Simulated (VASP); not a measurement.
# Ba2As (P1) in VASP: a series of runs

Ba2As is run at these levels: PBE; tasks: single point, molecular dynamics.

All numbers are computed with VASP 6.6.1; they aren't measurements. Logs are shortened: lines on timing, memory, paths and dates and some standing lists are left out, and cuts for length are marked.

### 1 The cell of the first run

The typed cell holds 6 atoms: a = 5.045 Å, b = 5.046 Å, c = 9.260 Å, α = 74.11°, β = 74.34°, γ = 90.02°.

### 2 Single point, PBE

Contents of INCAR:

```
SYSTEM = Ba2As
  PREC = Accurate
  ENCUT = 520
  EDIFF = 1E-6
  ISMEAR = 0
  SIGMA = 0.1
  LREAL = .False.
  LASPH = .True.
  NELM = 100
  ALGO = Normal
  ISIF = 2
  LWAVE = .False.
  LCHARG = .False.
  GGA = PE
  NBANDS = 34
```

Contents of KPOINTS:

```
Automatic mesh
0
Gamma
  3 3 2
  0 0 0
```

Contents of POSCAR:

```
Ba2As
1.0
   -0.0008880000      5.0448100000      0.0065270000
    5.0463460000     -0.0008880000     -0.0040350000
    2.5295570000      2.5109170000     -8.5462220000
Ba As
4 2
Direct
    0.5152656049      0.0204386128      0.9868653855
    0.9937419473      0.5308297295      0.9870653086
    0.3158005192      0.3491404982      0.3392304164
    0.6426907466      0.6921526950      0.6470922481
    0.1183515348      0.1283417952      0.7282741569
    0.8741442563      0.8635699224      0.2852173785
```

Potentials or basis: VASP PAW PBE potentials, release 64 (Ba_sv, As).

Started as:

```
> cat potpaw_PBE.64/Ba_sv/POTCAR potpaw_PBE.64/As/POTCAR > POTCAR
> mpirun -np 1 vasp_std > vasp.out
```

OUTCAR:

```text
SYSTEM = Ba2As
   PREC = Accurate
   ENCUT = 520
   EDIFF = 1E-6
   ISMEAR = 0
   LREAL = .False.
   LASPH = .True.
   NELM = 100
   ISIF = 2
   GGA = PE

 ion  position               nearest neighbor table
   1  0.515  0.020  0.987-   5 3.26   5 3.45   2 3.45   2 3.53   6 3.56   2 3.61   6 3.61   2 3.68
                             4 3.85   4 3.86   3 3.91   3 3.95
   2  0.994  0.531  0.987-   5 3.23   1 3.45   5 3.48   6 3.53   1 3.53   1 3.61   6 3.65   1 3.68
                             4 3.78   4 3.91   3 3.92   3 3.94
   3  0.316  0.349  0.339-   5 3.33   6 3.44   6 3.53   6 3.67   6 3.76   1 3.91   2 3.92   2 3.94
                             1 3.95   4 4.37   4 4.38   4 4.49   4 4.50
   4  0.643  0.692  0.647-   6 3.10   5 3.50   5 3.61   5 3.66   5 3.77   2 3.78   1 3.85   1 3.86
                             2 3.91   3 4.37   3 4.38   3 4.49   3 4.50
   5  0.118  0.128  0.728-   2 3.23   1 3.26   3 3.33   1 3.45   2 3.48   4 3.50   4 3.61   4 3.66
                             4 3.77
   6  0.874  0.864  0.285-   4 3.10   3 3.44   2 3.53   3 3.53   1 3.56   1 3.61   2 3.65   3 3.67
                             3 3.76

  LATTYP: Found a triclinic cell.
 ALAT       =    11.6796693753
 B/A-ratio  =     0.4320625464
 C/A-ratio  =     0.4319312592
 COS(alpha) =     0.0003530255
 COS(beta)  =     0.2143019091
 COS(gamma) =     0.6470001310

  Lattice vectors:

 A1 = (  -7.5631350000,   2.5126930000,  -8.5381520000)
 A2 = (  -5.0463460000,   0.0008880000,   0.0040350000)
 A3 = (  -0.0008880000,   5.0448100000,   0.0065270000)

Analysis of symmetry for initial positions (statically):
=====================================================================
 Subroutine PRICEL returns:
 Original cell was already a primitive cell.

 Routine SETGRP: Setting up the symmetry group for a
 triclinic supercell.

 Subroutine GETGRP returns: Found  1 space group operations
 (whereof  1 operations were pure point group operations)
 out of a pool of  2 trial point group operations.

The static configuration has the point symmetry C_1 .

Analysis of symmetry for dynamics (positions and initial velocities):
=====================================================================
 Subroutine PRICEL returns:
 Original cell was already a primitive cell.

 Routine SETGRP: Setting up the symmetry group for a
 triclinic supercell.

 Subroutine GETGRP returns: Found  1 space group operations
 (whereof  1 operations were pure point group operations)
 out of a pool of  2 trial point group operations.

The dynamic configuration has the point symmetry C_1 .

 Subroutine INISYM returns: Found  1 space group operations
 (whereof  1 operations are pure point group operations),
 and found     1 'primitive' translations

----------------------------------------------------------------------------------------

                                     Primitive cell

  volume of cell :     217.5997

  direct lattice vectors                    reciprocal lattice vectors
    -0.000888000  5.044810000  0.006527000     0.000081437  0.198148183  0.058240897
     5.046346000 -0.000888000 -0.004035000     0.198210079 -0.000040999  0.058655245
     2.529557000  2.510917000 -8.546222000    -0.000093520  0.000151351 -0.116993981

  length of vectors
     5.044814300  5.046347691  9.259658378     0.206530170  0.206706736  0.116994116

  position of ions in fractional coordinates (direct lattice)
     0.515265605  0.020438613  0.986865386
     0.993741947  0.530829729  0.987065309
     0.315800519  0.349140498  0.339230416
     0.642690747  0.692152695  0.647092248
     0.118351535  0.128341795  0.728274157
     0.874144256  0.863569922  0.285217379

  ion indices of the primitive-cell ions
   primitive index   ion index
                 1           1
                 2           2
                 3           3
                 4           4
                 5           5
                 6           6

----------------------------------------------------------------------------------------

 KPOINTS: Automatic mesh

Automatic generation of k-mesh.
 Grid dimensions read from file:
 generate k-points for:    3    3    2

 Generating k-lattice:

  Cartesian coordinates                     Fractional coordinates (reciprocal lattice)
     0.000027146  0.066049394  0.019413632     0.333333333 -0.000000000  0.000000000
     0.066070026 -0.000013666  0.019551748     0.000000000  0.333333333 -0.000000000
    -0.000046760  0.000075675 -0.058496991    -0.000000000  0.000000000  0.500000000

  Length of vectors
     0.068843390  0.068902245  0.058497058

  Shift w.r.t. Gamma in fractional coordinates (k-lattice)
     0.000000000  0.000000000  0.000000000

 Subroutine IBZKPT returns following result:
 ===========================================

 Found     10 irreducible k-points:

 Following reciprocal coordinates:
            Coordinates               Weight
  0.000000  0.000000  0.000000      1.000000
  0.333333  0.000000  0.000000      2.000000
  0.000000  0.333333  0.000000      2.000000
  0.333333  0.333333  0.000000      2.000000
 -0.333333  0.333333 -0.000000      2.000000
  0.000000 -0.000000  0.500000      1.000000
  0.333333  0.000000  0.500000      2.000000
  0.000000  0.333333  0.500000      2.000000
  0.333333  0.333333  0.500000      2.000000
 -0.333333  0.333333  0.500000      2.000000
   k-points           NKPTS =     10   k-points in BZ     NKDIM =     10   number of bands    NBANDS=     34
   number of dos      NEDOS =    301   number of ions     NIONS =      6
   total plane-waves  NPLWV = 112000
   dimension x,y,z NGX =    40 NGY =   40 NGZ =   70
   dimension x,y,z NGXF=    80 NGYF=   80 NGZF=  140
   ions per type =               4   2
   NGX,Y,Z   is equivalent  to a cutoff of  13.18, 13.18, 12.57 a.u.
   NGXF,Y,Z  is equivalent  to a cutoff of  26.36, 26.36, 25.14 a.u.
 SYSTEM =  Ba2As
   PREC   = accura    normal or accurate (medium, high low for compatibility)
   ISTART =      0    job   : 0-new  1-cont  2-samecut
   ICHARG =      2    charge: 1-file 2-atom 10-const
   ISPIN  =      1    spin polarized calculation?
   LNONCOLLINEAR =      F non collinear calculations
   LSORBIT =      F    spin-orbit coupling
   LASPH  =      T    aspherical Exc in radial PAW
   ENCUT  =  520.0 eV  38.22 Ry    6.18 a.u.   9.38  9.38 17.22*2*pi/ulx,y,z
   NELM   =    100;   NELMIN=  2; NELMDL= -5     # of ELM steps
   EDIFF  = 0.1E-05   stopping-criterion for ELM
   LREAL  =      F    real-space projection
   EDIFFG = 0.1E-04   stopping-criterion for IOM
   NSW    =      0    number of steps for IOM
   IBRION =     -1    ionic relax: 0-MD 1-quasi-New 2-CG
   NFREE  =      0    steps in history (QN), initial steepest desc. (CG)
   ISIF   =      2    stress and relaxation
   ISYM   =      2    0-nonsym 1-usesym 2-fastsym
   POTIM  = 0.5000    time-step for ionic-motion
   TEBEG  =    0.0;   TEEND  =   0.0 temperature during run
   PSTRESS=    0.0 pullay stress
   NELECT =      50.0000    total number of electrons
   NUPDOWN=      -1.0000    fix difference up-down
   EMIN   =  10.00;   EMAX   =-10.00  energy-range for DOS
   EFERMI =   0.00;   METHOD = LEGACY
   ISMEAR =     0;   SIGMA  =   0.10  broadening in eV -4-tet -1-fermi 0-gaus
   EFERMI_NEDOS =   21; number of points for ismear=-14 and -15
   IALGO  =     38    algorithm
   IMIX   =      4    mixing-type and parameters
     AMIX     =   0.40;   BMIX     =  1.00
     AMIX_MAG =   1.60;   BMIX_MAG =  1.00
  volume/ion in A,a.u.               =      36.27       244.74
  Fermi-wavevector in a.u.,A,eV,Ry     =   1.002718  1.894862 13.679883  1.005443
  Thomas-Fermi vector in A             =   2.135223
   LORBIT       =      0    0 simple, 1 ext, 2 COOP (PROOUT), +10 PAW based schemes
   GGA     = PE    functional components
   LHFCALC =     F    Hartree Fock is set to
   AEXX    =    0.0000 exact exchange contribution
   IVDW    =     0    specifies the selected vdW correction
   LEPSILON=     F    determine dielectric tensor
   LRPA    =     F    only Hartree local field effects (RPA)
 non-spin polarized calculation
 Gauss-broadening in eV      SIGMA  =   0.10
  energy-cutoff  :      520.00
  volume of cell :      217.60
 maximum number of plane-waves:      5869
 NGX is ok and might be reduce to    40
   NGX = 19   NGY = 19   NGZ = 35

 number of electron      50.0000001 magnetization

 Free energy of the ion-electron system (eV)
  ---------------------------------------------------
  ext. energy  EPLUGINS =         0.00000000
  ---------------------------------------------------
  free energy    TOTEN  =       -21.39591860 eV

  energy without entropy =      -21.37104387  energy(sigma->0) =      -21.38348124

 E-fermi :   3.4189     XC(G=0):  -8.8297

 val. band max:        3.3903113532   @ k =   0.0000  -0.0000   0.5000
 cond. band min:       3.4342194018   @ k =   0.3333   0.3333   0.0000
 fundamental gap:      0.0439080486
 Fermi energy:         3.4188750282

 k-point     1 :       0.0000    0.0000    0.0000
  band No.  band energies     occupation
      1     -25.2224      2.00000
      2     -25.0770      2.00000
      3     -25.0558      2.00000
      4     -24.7986      2.00000
      5     -11.0375      2.00000
      6     -11.0220      2.00000
[... 26 lines left out ...]
     33       5.8968      0.00000
     34       6.1031      0.00000

 k-point     2 :       0.3333    0.0000    0.0000
  band No.  band energies     occupation
      1     -25.1474      2.00000
      2     -25.0841      2.00000
      3     -25.0358      2.00000
      4     -24.8839      2.00000
      5     -10.9202      2.00000
      6     -10.9034      2.00000
[... 26 lines left out ...]
     33       6.1745      0.00000
     34       6.3652      0.00000

 k-point     3 :       0.0000    0.3333    0.0000
  band No.  band energies     occupation
      1     -25.1462      2.00000
      2     -25.0852      2.00000
      3     -25.0307      2.00000
      4     -24.8894      2.00000
      5     -10.9280      2.00000
      6     -10.9081      2.00000
[... 26 lines left out ...]
     33       6.1432      0.00000
     34       6.2818      0.00000

 k-point     4 :       0.3333    0.3333    0.0000
  band No.  band energies     occupation
      1     -25.1063      2.00000
      2     -25.0877      2.00000
      3     -25.0149      2.00000
      4     -24.9328      2.00000
      5     -11.3255      2.00000
      6     -11.0201      2.00000
[... 26 lines left out ...]
     33       5.9982      0.00000
     34       6.4560      0.00000

 k-point     5 :      -0.3333    0.3333   -0.0000
  band No.  band energies     occupation
      1     -25.1096      2.00000
      2     -25.0828      2.00000
      3     -25.0173      2.00000
      4     -24.9322      2.00000
      5     -11.3325      2.00000
      6     -11.0178      2.00000
[... 26 lines left out ...]
     33       6.2340      0.00000
     34       6.3616      0.00000

 k-point     6 :       0.0000   -0.0000    0.5000
  band No.  band energies     occupation
      1     -25.2142      2.00000
      2     -25.1069      2.00000
      3     -25.0341      2.00000
      4     -24.7986      2.00000
      5     -11.0454      2.00000
      6     -11.0223      2.00000
[... 26 lines left out ...]
     33       5.3037      0.00000
     34       5.5381      0.00000

 k-point     7 :       0.3333    0.0000    0.5000
  band No.  band energies     occupation
      1     -25.1421      2.00000
      2     -25.0941      2.00000
      3     -25.0313      2.00000
      4     -24.8837      2.00000
      5     -10.8828      2.00000
      6     -10.8611      2.00000
[... 26 lines left out ...]
     33       5.9147      0.00000
     34       6.1201      0.00000

 k-point     8 :       0.0000    0.3333    0.5000
  band No.  band energies     occupation
      1     -25.1419      2.00000
      2     -25.0928      2.00000
      3     -25.0275      2.00000
      4     -24.8893      2.00000
      5     -10.8962      2.00000
      6     -10.8519      2.00000
[... 26 lines left out ...]
     33       5.9496      0.00000
     34       6.0886      0.00000

 k-point     9 :       0.3333    0.3333    0.5000
  band No.  band energies     occupation
      1     -25.1088      2.00000
      2     -25.0847      2.00000
      3     -25.0155      2.00000
      4     -24.9328      2.00000
      5     -11.3377      2.00000
      6     -11.0096      2.00000
[... 26 lines left out ...]
     33       6.1848      0.00000
     34       6.6275      0.00000

 k-point    10 :      -0.3333    0.3333    0.5000
  band No.  band energies     occupation
      1     -25.1030      2.00000
      2     -25.0907      2.00000
      3     -25.0159      2.00000
      4     -24.9321      2.00000
      5     -11.3017      2.00000
      6     -11.0440      2.00000
[... 26 lines left out ...]
     33       5.9897      0.00000
     34       6.3031      0.00000

------------------------ aborting loop because EDIFF is reached ----------------------------------------

  FORCE on cell =-STRESS in cart. coord.  units (eV):
  Direction    XX          YY          ZZ          XY          YZ          ZX
  --------------------------------------------------------------------------------------
  -------------------------------------------------------------------------------------
  Total        3.0267853      2.9516114      5.1839828     -0.1918427      0.5487330      0.4463610
  in kB       22.2860903     21.7325882     38.1694439     -1.4125299      4.0402978      3.2865367
  external PRESSURE =      27.3960408 kB  Pullay stress =       0.0000000 kB

 VOLUME and BASIS-vectors are now :
 -----------------------------------------------------------------------------
  energy-cutoff  :      520.00
  volume of cell :      217.60
      direct lattice vectors                 reciprocal lattice vectors
    -0.000888000  5.044810000  0.006527000     0.000081437  0.198148183  0.058240897
     5.046346000 -0.000888000 -0.004035000     0.198210079 -0.000040999  0.058655245
     2.529557000  2.510917000 -8.546222000    -0.000093520  0.000151351 -0.116993981

 POSITION                                       TOTAL-FORCE (eV/Angst)
 -----------------------------------------------------------------------------------
      2.59902      5.07734     -8.43069         0.084556     -0.288993     -0.262505
      5.17471      7.49121     -8.43134        -0.271263      0.209190     -0.297174
      2.61971      2.44462     -2.89849        -0.078772      0.014552     -0.829231
      5.12913      4.86643     -5.52879        -0.097764      0.117495      0.492407
      2.48976      2.42558     -6.22374         0.302402      0.124246      0.166716
      5.07857      5.12528     -2.43531         0.060841     -0.176490      0.729787
 -----------------------------------------------------------------------------------
    total drift:                               -0.000275      0.000227     -0.000260

  FREE ENERGIE OF THE ION-ELECTRON SYSTEM (eV)
  ---------------------------------------------------
  free  energy   TOTEN  =       -21.3959186014 eV

  energy  without entropy=      -21.3710438706  energy(sigma->0) =      -21.38348124
```

It took 47 s on 1 thread of Intel Xeon 6975P-C (Granite Rapids), shared host; peak memory 0.34 GiB.

What came out:

| Item | Value |
| --- | --- |
| Free energy | -21.3959 eV |
| Pressure | 2.7 GPa |
| Largest force | 0.833 eV/Å |
| Band gap on the k mesh | zero (bands 25 and 26 overlap by 0.23 eV) |

Forces on the atoms (eV/Å):
```
Ba   0.085 -0.289 -0.263
Ba  -0.271  0.209 -0.297
Ba  -0.079  0.015 -0.829
Ba  -0.098  0.117  0.492
As   0.302  0.124  0.167
As   0.061 -0.176  0.730
```

Caveat: the k points lie up to 0.43 Å⁻¹ apart; spin-orbit coupling is left out, which moves the levels of the heavy elements.

(Continued in part 2 of 2.)
